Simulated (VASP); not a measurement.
Computed with PBE GGA, VASP's PBE PAW potentials (set 64) (plane waves; VASP).

VASP input:

### POSCAR
```
Ga36N37
1
    4.8683178927    -8.4321738171     0.0000000000
    4.8683178927     8.4321738171     0.0000000000
    0.0000000000     0.0000000000    10.5562839806
Ga N
36 37
Direct
  0.2253552333   0.1086842877   0.2438315550
  0.1154972201   0.2245273615   0.0003745988
  0.2524827783   0.0930066942   0.7668502360
  0.1057833012   0.2200049600   0.4535560979
  0.2253518111   0.4504083639   0.2438281294
  0.1101948653   0.5591830915   0.0026394190
  0.2527040801   0.4932486409   0.7666970456
  0.1119833264   0.5559932578   0.4976846739
  0.2237057307   0.7786716945   0.2510792908
  0.1102183283   0.8845275000   0.0028194737
  0.2264096481   0.7800900955   0.7488507342
  0.1119660284   0.8896734367   0.4977276518
  0.5563712802   0.1109498742   0.2502083439
  0.4528112982   0.2260447267   0.0033772758
  0.5631033898   0.1126144292   0.7495314996
  0.4449764768   0.2229679272   0.4978400241
  0.5570990770   0.4453811040   0.2514352500
  0.4528891203   0.5603120416   0.0032831001
  0.5622997750   0.4479450370   0.7506011965
  0.4449808520   0.5556777038   0.4977072078
  0.5563799431   0.7791198584   0.2502417937
  0.4468091853   0.8901736626   0.0003225889
  0.5630001538   0.7839931690   0.7495343924
  0.4455700520   0.8894537906   0.4990552450
  0.8830388134   0.1082623074   0.2403281459
  0.7801154412   0.2256971077   0.9997635643
  0.8635993574   0.0986382054   0.7557257637
  0.7771175341   0.2228541955   0.4967306273
  0.8886228320   0.4452382124   0.2504535112
  0.7793183291   0.5563783355   0.0006711799
  0.8924147519   0.4471688817   0.7504582491
  0.7787696631   0.5562283675   0.4998136551
  0.8885999566   0.7770394604   0.2504473121
  0.7800035903   0.8879137587   0.9997627886
  0.8925212872   0.7789371902   0.7505006040
  0.7771395808   0.8878914841   0.4966405082
  0.2237527845   0.1100627095   0.4333873025
  0.1120369939   0.2228520246   0.1895558819
  0.2269867897   0.1106876707   0.9453287064
  0.0717745883   0.2031856431   0.6514256621
  0.2242333972   0.4477106755   0.4333245661
  0.1104850283   0.5574769288   0.1884452538
  0.2268896196   0.4498233534   0.9450747041
  0.1156043737   0.5576608700   0.6876080859
  0.2230125799   0.7783753031   0.4392037329
  0.1104917059   0.8866367883   0.1885843756
  0.2248502838   0.7791537953   0.9369499308
  0.1156049159   0.8916449155   0.6876293457
  0.5550961933   0.1112231198   0.4380302759
  0.4475353246   0.2237805924   0.1888555339
  0.5589023999   0.1122874265   0.9368363578
  0.4545997051   0.2245594177   0.6871014537
  0.5559979202   0.4448824115   0.4394229156
  0.4474732296   0.5574209403   0.1887857328
  0.5573805772   0.4454269919   0.9378558108
  0.4546814655   0.5634756663   0.6873199346
  0.5551086552   0.7772651781   0.4380950270
  0.4449765426   0.8893272135   0.1881656383
  0.5590266535   0.7802687925   0.9368077569
  0.4491660493   0.8912934867   0.6876727110
  0.8799955864   0.1069238421   0.4274758052
  0.7772038792   0.2241813405   0.1857983684
  0.8937555535   0.1135704763   0.9383904937
  0.7817253931   0.2260303173   0.6858922946
  0.8899826798   0.4449611322   0.4390083760
  0.7778886872   0.5557518579   0.1884266105
  0.8912803860   0.4464486415   0.9373385422
  0.7827147517   0.5582005441   0.6881286290
  0.8899995132   0.7785263383   0.4390995757
  0.7770315464   0.8864870311   0.1857577160
  0.8912620053   0.7784310974   0.9374541058
  0.7815384312   0.8892484170   0.6859451911
  0.2021277179   0.2676748342   0.6988798621
```

### KPOINTS
```
kpoints
0
G
 1 1 1
0 0 0
```

INCAR:
```
# general
SYSTEM     = Ga36N37
PREC       = Normal
ENCUT      = 400
LREAL      = Auto
LASPH      = .True.
ISYM       = 0
NELECT     = 291.0

# electronic loop
EDIFF      = 1E-6
NELM       = 100
NELMIN     = 4
ALGO       = Fast
LMAXMIX    = 4

# smearing
ISMEAR     = 0
SIGMA      = 0.05

# functional
GGA        = PE

# spin
ISPIN      = 2
MAGMOM     = 73*0.0137
NUPDOWN    = 1

# output
LWAVE      = .True.
LCHARG     = .False.
LORBIT     = 11

# other
LHYPERFINE = .True.
```

POTCAR, in this order: Ga N (PBE.64 set). Program: vasp_gam. Read from the step before: WAVECAR.

Q: What will the output report for the largest plane-wave count and the FFT grid (NGX, NGY, NGZ)?

A: 
```
Property                                       Value
--------------------------------------  ------------
largest plane-wave count                        7908
FFT grid (NGX, NGY, NGZ)                48 × 48 × 54
```

The cell is a supercell with a defect, built from GaN (wurtzite): N_i, charge +2.
